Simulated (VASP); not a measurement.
Method: PBE GGA, VASP's PBE PAW potentials (set 64) (plane waves; VASP 6.6.1).

The input files of a VASP run:

File POSCAR:
```
HgSe
1.0
  0.0000000000   3.0393759119   3.0393759119
  3.0393759119   0.0000000000   3.0393759119
  3.0393759119   3.0393759119   0.0000000000
Hg Se
1 1
direct
  0.0000000000   0.0000000000   0.0000000000
  0.2500000000   0.2500000000   0.2500000000
```

INCAR:
```
! general
SYSTEM   =  HgSe
PREC     =  Accurate
ENCUT    =  500
LREAL    =  .FALSE.   ! projection in real space or not
LASPH    =  .TRUE.

! electronic loop
EDIFF    =  1E-6   ! SCF stop (eV)
NELM     =  100   ! most electronic steps
ALGO     =  Normal
LMAXMIX  =  6

! smearing
ISMEAR   =  1
SIGMA    =  0.1   ! width (eV)

! functional
GGA      =  PE   ! PBE

! ions
IBRION   =  2
NSW      =  40   ! most ionic steps
ISIF     =  3
EDIFFG   =  -0.02   ! ionic stop
PSTRESS  =  50   ! kbar

! output
LWAVE    =  .FALSE.
LCHARG   =  .FALSE.
```

**KPOINTS**
```
Automatic mesh
0
Gamma
10 10 10
0 0 0
```

POTCAR, in this order: Hg Se (PBE.64 set). Program: vasp_std.

What VASP printed:

File OUTCAR:
```
 ion  position               nearest neighbor table
   1  0.000  0.000  0.000-   2 2.63   2 2.63   2 2.63   2 2.63
   2  0.250  0.250  0.250-   1 2.63   1 2.63   1 2.63   1 2.63
  LATTYP: Found a face centered cubic cell.
 ALAT       =     6.0787518238
 Subroutine PRICEL returns:
 Original cell was already a primitive cell.
 Subroutine GETGRP returns: Found 24 space group operations
The static configuration has the point symmetry T_d .
The dynamic configuration has the point symmetry T_d .
 Subroutine INISYM returns: Found 24 space group operations
 Subroutine IBZKPT returns following result:
 Found     47 irreducible k-points:

 Following reciprocal coordinates:
            Coordinates               Weight
  0.000000  0.000000  0.000000      1.000000
  0.100000  0.000000  0.000000      8.000000
  0.200000  0.000000  0.000000      8.000000
  0.300000  0.000000  0.000000      8.000000
  0.400000  0.000000  0.000000      8.000000
  0.500000  0.000000  0.000000      4.000000
  0.100000  0.100000  0.000000      6.000000
  0.200000  0.100000  0.000000     24.000000
  0.300000  0.100000  0.000000     24.000000
...
```

File OSZICAR:
```
       N       E                     dE             d eps       ncg     rms          rms(c)
DAV:   1     0.107628464219E+03    0.10763E+03   -0.84764E+03  1238   0.119E+03
DAV:   2     0.779280258550E-01   -0.10755E+03   -0.10228E+03  1362   0.274E+02
DAV:   3    -0.429520058728E+01   -0.43731E+01   -0.43570E+01  1462   0.574E+01
DAV:   4    -0.431854035246E+01   -0.23340E-01   -0.23337E-01  1287   0.425E+00
DAV:   5    -0.431867565228E+01   -0.13530E-03   -0.13530E-03  1457   0.305E-01    0.847E+00
DAV:   6    -0.402220908913E+01    0.29647E+00   -0.61846E-01  1769   0.122E+01    0.644E+00
DAV:   7    -0.401135252500E+01    0.10857E-01   -0.14074E-01  1322   0.315E+00    0.275E+00
DAV:   8    -0.401046102708E+01    0.89150E-03   -0.18395E-02  1277   0.199E+00    0.237E-01
DAV:   9    -0.401027496218E+01    0.18606E-03   -0.22937E-03  1402   0.775E-01    0.983E-02
DAV:  10    -0.401027658588E+01   -0.16237E-05   -0.20064E-04  1292   0.214E-01    0.324E-02
DAV:  11    -0.401029242384E+01   -0.15838E-04   -0.52564E-05  1242   0.843E-02    0.161E-02
DAV:  12    -0.401029024398E+01    0.21799E-05   -0.13755E-05  1437   0.600E-02    0.540E-03
DAV:  13    -0.401029051985E+01   -0.27587E-06   -0.14985E-06  1011   0.831E-03
   1 F= -.22578525E+01 E0= -.22579230E+01  d E =-.225785E+01
```

OUTCAR:
```
------------------------ aborting loop because EDIFF is reached ----------------------------------------
  FORCE on cell =-STRESS in cart. coord.  units (eV):
  Direction    XX          YY          ZZ          XY          YZ          ZX
  --------------------------------------------------------------------------------------
  Total        1.7516231      1.7516231      1.7516231     -0.0000000      0.0000000      0.0000000
  in kB       49.9767496     49.9767496     49.9767496     -0.0000000      0.0000000      0.0000000
  external PRESSURE =      -0.0232504 kB  Pullay stress =      50.0000000 kB
  volume of cell :       56.15
      direct lattice vectors                 reciprocal lattice vectors
     0.000000000  3.039375912  3.039375912    -0.164507456  0.164507456  0.164507456
     3.039375912  0.000000000  3.039375912     0.164507456 -0.164507456  0.164507456
     3.039375912  3.039375912  0.000000000     0.164507456  0.164507456 -0.164507456
  FREE ENERGIE OF THE ION-ELECTRON SYSTEM (eV)
  ---------------------------------------------------
  free  energy   TOTEN  =        -4.0102905199 eV

  energy  without entropy=       -4.0105021141  energy(sigma->0) =       -4.01036105
  enthalpy is  TOTEN    =        -2.2578524902 eV   P V=        1.7524380297

 reached required accuracy - stopping structural energy minimisation
```
(Selected blocks of OUTCAR.)

The compound is HgSe in the zinc blende structure. It was relaxed first under an external pressure of 5 GPa.
